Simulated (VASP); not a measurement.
# CrAs2 (P4/nmm) in VASP: single point with r2SCAN

Aim: the single point of CrAs2 with r2SCAN.

Everything below comes from runs of VASP 6.6.1. Logs are shortened: lines on timing, memory, paths and dates and some standing lists are left out, and cuts for length are marked.

**1. The cell of the first run**

It takes space group P4/nmm (No. 129, tetragonal). Conventional cell: a = 3.709 Å, b = 3.709 Å, c = 7.596 Å, α = 90.00°, β = 90.00°, γ = 90.00°. As (site symmetry 4mm) has 5 Cr at 2.67 to 3.08 Å and 4 As at 3.12 Å within 3.5 Å. As (site symmetry -4m2) has 8 As at 2.62 to 3.12 Å and 4 Cr at 2.74 Å within 3.5 Å. Cr (site symmetry 4mm) has 9 As at 2.67 to 3.08 Å within 3.5 Å.

**2. Single point, r2SCAN**

The input, POSCAR:

```
CrAs2
1.0
    3.7088920000      0.0000000000      0.0000000000
    0.0000000000      3.7088920000      0.0000000000
    0.0000000000      0.0000000000      7.5963120000
As Cr
4 2
Direct
    0.0000000000      0.5000000000      0.3300000000
    0.5000000000      0.0000000000      0.6700000000
    0.0000000000      0.0000000000      0.0000000000
    0.5000000000      0.5000000000      0.0000000000
    0.0000000000      0.5000000000      0.7350000000
    0.5000000000      0.0000000000      0.2650000000
```

The input, INCAR.step1:

```
PREC     = Accurate       # precision mode
ENCUT    = 520            # plane-wave cutoff, eV
ISMEAR   = 1              # smearing method
SIGMA    = 0.0653         # smearing width, eV
LREAL    = F              # projectors in reciprocal space
LASPH    = T              # aspherical terms in the spheres
NELM     = 60             # most SCF steps
NBANDS   = 31             # bands
GGA      = PE             # functional
ALGO     = Normal         # electronic algorithm
EDIFF    = 1E-4           # SCF threshold, eV
LWAVE    = T              # write WAVECAR
LCHARG   = F              # write CHGCAR
```

The input, INCAR.step2:

```
PREC     = Accurate       # precision mode
ENCUT    = 520            # plane-wave cutoff, eV
EDIFF    = 1E-6           # SCF threshold, eV
ISMEAR   = 1              # smearing method
SIGMA    = 0.0653         # smearing width, eV
LREAL    = F              # projectors in reciprocal space
LASPH    = T              # aspherical terms in the spheres
NELM     = 60             # most SCF steps
ALGO     = Normal         # electronic algorithm
ISIF     = 2              # what is computed and relaxed
LWAVE    = F              # write WAVECAR
LCHARG   = F              # write CHGCAR
METAGGA  = R2SCAN         # meta-GGA
LMIXTAU  = T            
NBANDS   = 31             # bands
ISTART   = 1
```

The input, KPOINTS:

```
regular mesh
0
Gamma
  7 7 4
```

Potentials or basis: VASP PAW PBE potentials, release 64 (As, Cr_pv).

On the command line:

```sh
$ cat potpaw_PBE.64/As/POTCAR potpaw_PBE.64/Cr_pv/POTCAR > POTCAR
$ cp INCAR.step1 INCAR
$ mpirun -np 1 vasp_std > vasp.out
$ cp INCAR.step2 INCAR
$ mpirun -np 1 vasp_std > vasp.out
```

OUTCAR:

```text
PREC = Accurate
   ENCUT = 520
   EDIFF = 1E-6
   ISMEAR = 1
   LREAL = F
   LASPH = T
   NELM = 60
   ISIF = 2
   METAGGA = R2SCAN
   ISTART = 1

 ion  position               nearest neighbor table
   1  0.000  0.500  0.330-   6 2.67   6 2.67   6 2.67   6 2.67
   2  0.500  0.000  0.670-   5 2.67   5 2.67   5 2.67   5 2.67
   3  0.000  0.000  0.000-   4 2.62   4 2.62   4 2.62   4 2.62   5 2.74   6 2.74   6 2.74   5 2.74

   4  0.500  0.500  0.000-   3 2.62   3 2.62   3 2.62   3 2.62   6 2.74   6 2.74   5 2.74   5 2.74

   5  0.000  0.500  0.735-   2 2.67   2 2.67   2 2.67   2 2.67   3 2.74   4 2.74   4 2.74   3 2.74

   6  0.500  0.000  0.265-   1 2.67   1 2.67   1 2.67   1 2.67   4 2.74   4 2.74   3 2.74   3 2.74

  LATTYP: Found a simple tetragonal cell.
 ALAT       =     3.7088920000
 C/A-ratio  =     2.0481351304

  Lattice vectors:

 A1 = (   3.7088920000,   0.0000000000,   0.0000000000)
 A2 = (   0.0000000000,   3.7088920000,   0.0000000000)
 A3 = (   0.0000000000,   0.0000000000,   7.5963120000)

Analysis of symmetry for initial positions (statically):
=====================================================================
 Subroutine PRICEL returns:
 Original cell was already a primitive cell.

 Routine SETGRP: Setting up the symmetry group for a
 simple tetragonal supercell.

 Subroutine GETGRP returns: Found 16 space group operations
 (whereof  8 operations were pure point group operations)
 out of a pool of 16 trial point group operations.

The static configuration has the point symmetry D_2d.
 The point group associated with its full space group is D_4h.

Analysis of symmetry for dynamics (positions and initial velocities):
=====================================================================
 Subroutine PRICEL returns:
 Original cell was already a primitive cell.

 Routine SETGRP: Setting up the symmetry group for a
 simple tetragonal supercell.

 Subroutine GETGRP returns: Found 16 space group operations
 (whereof  8 operations were pure point group operations)
 out of a pool of 16 trial point group operations.

The dynamic configuration has the point symmetry D_2d.
 The point group associated with its full space group is D_4h.

 Subroutine INISYM returns: Found 16 space group operations
 (whereof  8 operations are pure point group operations),
 and found     1 'primitive' translations

----------------------------------------------------------------------------------------

                                     Primitive cell

  volume of cell :     104.4940

  direct lattice vectors                    reciprocal lattice vectors
     3.708892000  0.000000000  0.000000000     0.269622302  0.000000000  0.000000000
     0.000000000  3.708892000  0.000000000     0.000000000  0.269622302  0.000000000
     0.000000000  0.000000000  7.596312000     0.000000000  0.000000000  0.131642829

  length of vectors
     3.708892000  3.708892000  7.596312000     0.269622302  0.269622302  0.131642829

  position of ions in fractional coordinates (direct lattice)
     0.000000000  0.500000000  0.330000000
     0.500000000  0.000000000  0.670000000
     0.000000000  0.000000000  0.000000000
     0.500000000  0.500000000  0.000000000
     0.000000000  0.500000000  0.735000000
     0.500000000  0.000000000  0.265000000

  ion indices of the primitive-cell ions
   primitive index   ion index
                 1           1
                 2           2
                 3           3
                 4           4
                 5           5
                 6           6

----------------------------------------------------------------------------------------

 KPOINTS: regular mesh

Automatic generation of k-mesh.
 Grid dimensions read from file:
 generate k-points for:    7    7    4

 Generating k-lattice:

  Cartesian coordinates                     Fractional coordinates (reciprocal lattice)
     0.038517472  0.000000000  0.000000000     0.142857143  0.000000000  0.000000000
     0.000000000  0.038517472  0.000000000     0.000000000  0.142857143  0.000000000
     0.000000000  0.000000000  0.032910707     0.000000000  0.000000000  0.250000000

  Length of vectors
     0.038517472  0.038517472  0.032910707

  Shift w.r.t. Gamma in fractional coordinates (k-lattice)
     0.000000000  0.000000000  0.000000000

 Subroutine IBZKPT returns following result:
 ===========================================

 Found     30 irreducible k-points:

 Following reciprocal coordinates:
            Coordinates               Weight
  0.000000  0.000000  0.000000      1.000000
  0.142857  0.000000  0.000000      4.000000
  0.285714  0.000000  0.000000      4.000000
  0.428571  0.000000  0.000000      4.000000
  0.142857  0.142857  0.000000      4.000000
  0.285714  0.142857  0.000000      8.000000
[... 16 lines left out ...]
  0.285714  0.000000  0.500000      4.000000
  0.428571  0.000000  0.500000      4.000000
 [... further k-points ...]
   k-points           NKPTS =     30   k-points in BZ     NKDIM =     30   number of bands    NBANDS=     31
   number of dos      NEDOS =    301   number of ions     NIONS =      6
   total plane-waves  NPLWV =  43904
   dimension x,y,z NGX =    28 NGY =   28 NGZ =   56
   dimension x,y,z NGXF=    56 NGYF=   56 NGZF=  112
   ions per type =               4   2
   NGX,Y,Z   is equivalent  to a cutoff of  12.55, 12.55, 12.26 a.u.
   NGXF,Y,Z  is equivalent  to a cutoff of  25.10, 25.10, 24.51 a.u.
 SYSTEM =  unknown system
   PREC   = accura    normal or accurate (medium, high low for compatibility)
   ISTART =      1    job   : 0-new  1-cont  2-samecut
   ICHARG =      0    charge: 1-file 2-atom 10-const
   ISPIN  =      1    spin polarized calculation?
   LNONCOLLINEAR =      F non collinear calculations
   LSORBIT =      F    spin-orbit coupling
   LASPH  =      T    aspherical Exc in radial PAW
   ENCUT  =  520.0 eV  38.22 Ry    6.18 a.u.   6.90  6.90 14.12*2*pi/ulx,y,z
   NELM   =     60;   NELMIN=  2; NELMDL=  0     # of ELM steps
   EDIFF  = 0.1E-05   stopping-criterion for ELM
   LREAL  =      F    real-space projection
[... 7 lines left out ...]
   TEBEG  =    0.0;   TEEND  =   0.0 temperature during run
   PSTRESS=    0.0 pullay stress
   NELECT =      44.0000    total number of electrons
   NUPDOWN=      -1.0000    fix difference up-down
   EMIN   =  10.00;   EMAX   =-10.00  energy-range for DOS
   EFERMI =   0.00;   METHOD = LEGACY
   ISMEAR =     1;   SIGMA  =   0.07  broadening in eV -4-tet -1-fermi 0-gaus
   EFERMI_NEDOS =   21; number of points for ismear=-14 and -15
   IALGO  =     38    algorithm
   IMIX   =      4    mixing-type and parameters
     AMIX     =   0.40;   BMIX     =  1.00
     AMIX_MAG =   1.60;   BMIX_MAG =  1.00
  volume/ion in A,a.u.               =      17.42       117.53
  Fermi-wavevector in a.u.,A,eV,Ry     =   1.227049  2.318787 20.485611  1.505650
  Thomas-Fermi vector in A             =   2.362027
   LORBIT       =      0    0 simple, 1 ext, 2 COOP (PROOUT), +10 PAW based schemes
   METAGGA = R2SCAN    functional components
   LHFCALC =     F    Hartree Fock is set to
   AEXX    =    0.0000 exact exchange contribution
   IVDW    =     0    specifies the selected vdW correction
   LEPSILON=     F    determine dielectric tensor
   LRPA    =     F    only Hartree local field effects (RPA)
 non-spin polarized calculation
 Methfessel and Paxton  Order N= 1 SIGMA  =   0.07
  energy-cutoff  :      520.00
  volume of cell :      104.49
 maximum number of plane-waves:      2844
 NGX is ok and might be reduce to    28
   NGX = 13   NGY = 13   NGZ = 29

 number of electron      44.0000029 magnetization

 Free energy of the ion-electron system (eV)
  ---------------------------------------------------
  ext. energy  EPLUGINS =         0.00000000
  ---------------------------------------------------
  free energy    TOTEN  =       -84.76098899 eV

  energy without entropy =      -84.76117585  energy(sigma->0) =      -84.76105128

 E-fermi :   7.0416     XC(G=0): -11.7605

 val. band max:        7.0315544393   @ k =   0.4286   0.4286   0.2500
 cond. band min:       7.0416646416   @ k =   0.4286   0.0000   0.0000
 fundamental gap:      0.0101102023
 Fermi energy:         7.0416311225

 k-point     1 :       0.0000    0.0000    0.0000
  band No.  band energies     occupation
      1     -37.9525      2.00000
      2     -37.9506      2.00000
      3     -37.8057      2.00000
      4     -37.8057      2.00000
      5     -37.8053      2.00000
      6     -37.8053      2.00000
[... 23 lines left out ...]
     30       9.7645      0.00000
     31       9.9043      0.00000

 k-point     2 :       0.1429    0.0000    0.0000
  band No.  band energies     occupation
      1     -37.9523      2.00000
      2     -37.9505      2.00000
      3     -37.8075      2.00000
      4     -37.8072      2.00000
      5     -37.8054      2.00000
      6     -37.8050      2.00000
[... 23 lines left out ...]
     30       9.8322      0.00000
     31      10.2212      0.00000

 k-point     3 :       0.2857    0.0000    0.0000
  band No.  band energies     occupation
      1     -37.9516      2.00000
      2     -37.9504      2.00000
      3     -37.8116      2.00000
      4     -37.8114      2.00000
      5     -37.8047      2.00000
      6     -37.8045      2.00000
[... 23 lines left out ...]
     30       9.4508      0.00000
     31       9.5323      0.00000

 k-point     4 :       0.4286    0.0000    0.0000
  band No.  band energies     occupation
      1     -37.9509      2.00000
      2     -37.9504      2.00000
      3     -37.8149      2.00000
      4     -37.8148      2.00000
      5     -37.8042      2.00000
      6     -37.8041      2.00000
[... 635 lines left out ...]
     30       9.7785      0.00000
     31      10.3369      0.00000

 k-point    23 :       0.2857    0.0000    0.5000
  band No.  band energies     occupation
      1     -37.9510      2.00000
      2     -37.9510      2.00000
      3     -37.8115      2.00000
      4     -37.8115      2.00000
      5     -37.8046      2.00000
      6     -37.8046      2.00000
[... 23 lines left out ...]
     30       9.8888      0.00000
     31       9.9095      0.00000

 k-point    24 :       0.4286    0.0000    0.5000
  band No.  band energies     occupation
      1     -37.9506      2.00000
      2     -37.9506      2.00000
      3     -37.8149      2.00000
      4     -37.8149      2.00000
      5     -37.8041      2.00000
      6     -37.8041      2.00000
[... 23 lines left out ...]
     30       9.9034      0.00000
     31      10.1804      0.00000

 [... further k-points ...]

------------------------ aborting loop because EDIFF is reached ----------------------------------------

  FORCE on cell =-STRESS in cart. coord.  units (eV):
  Direction    XX          YY          ZZ          XY          YZ          ZX
  --------------------------------------------------------------------------------------
  -------------------------------------------------------------------------------------
  Total       -3.1170604     -3.1170604     -9.1873245      0.0000000      0.0000000      0.0000000
  in kB      -47.7930374    -47.7930374   -140.8667415      0.0000000      0.0000000      0.0000000
  external PRESSURE =     -78.8176055 kB  Pullay stress =       0.0000000 kB

 VOLUME and BASIS-vectors are now :
 -----------------------------------------------------------------------------
  energy-cutoff  :      520.00
  volume of cell :      104.49
      direct lattice vectors                 reciprocal lattice vectors
     3.708892000  0.000000000  0.000000000     0.269622302  0.000000000  0.000000000
     0.000000000  3.708892000  0.000000000     0.000000000  0.269622302  0.000000000
     0.000000000  0.000000000  7.596312000     0.000000000  0.000000000  0.131642829

 POSITION                                       TOTAL-FORCE (eV/Angst)
 -----------------------------------------------------------------------------------
      0.00000      1.85445      2.50678        -0.000000     -0.000000      1.790553
      1.85445      0.00000      5.08953        -0.000000      0.000000     -1.790553
      0.00000      0.00000      0.00000        -0.000000      0.000000      0.000000
      1.85445      1.85445      0.00000        -0.000000     -0.000000      0.000000
      0.00000      1.85445      5.58329        -0.000000      0.000000      1.575847
      1.85445      0.00000      2.01302         0.000000      0.000000     -1.575847
 -----------------------------------------------------------------------------------
    total drift:                                0.000000      0.000000      0.000000

  FREE ENERGIE OF THE ION-ELECTRON SYSTEM (eV)
  ---------------------------------------------------
  free  energy   TOTEN  =       -84.7609889895 eV

  energy  without entropy=      -84.7611758467  energy(sigma->0) =      -84.76105128
```

Run time: 13 min. Hardware: 1 thread of Intel Xeon 8259CL, shared host; peak memory 0.26 GiB.

Results:

```
Free energy            : -84.7610 eV
Pressure               : -7.9 GPa
Largest force          : 1.791 eV/Å
Band gap on the k mesh : zero (bands 22 and 23 overlap by 0.52 eV)
```

Forces in eV/Å, atoms in the order of the input:
```
As   0.000  0.000  1.791
As   0.000  0.000 -1.791
As   0.000  0.000  0.000
As   0.000  0.000  0.000
Cr   0.000  0.000  1.576
Cr   0.000  0.000 -1.576
```

Stress tensor (GPa, compression positive):
```
 -4.78   0.00   0.00
  0.00  -4.78   0.00
  0.00   0.00 -14.09
```

Levels at points of the mesh, in eV from the Fermi level:
| k point | band 19 | band 20 | band 21 | band 22 | band 23 | band 24 | band 25 | band 26 |
| --- | --- | --- | --- | --- | --- | --- | --- | --- |
| (0.00, 0.00, 0.00) | -0.64 | -0.64 | -0.63 | -0.40 | -0.33 | -0.20 | -0.20 | 1.13 |
| (0.00, 0.00, 0.50) | -0.44 | -0.44 | -0.37 | -0.36 | -0.33 | -0.33 | -0.26 | 0.34 |

Caveat: the cell stands under tension; the PAW data sets were made with another functional, which shifts forces and pressure a little; the run has no spin polarisation. Spin polarisation is off, so any magnetic state and its effect on volume and gap are missing.
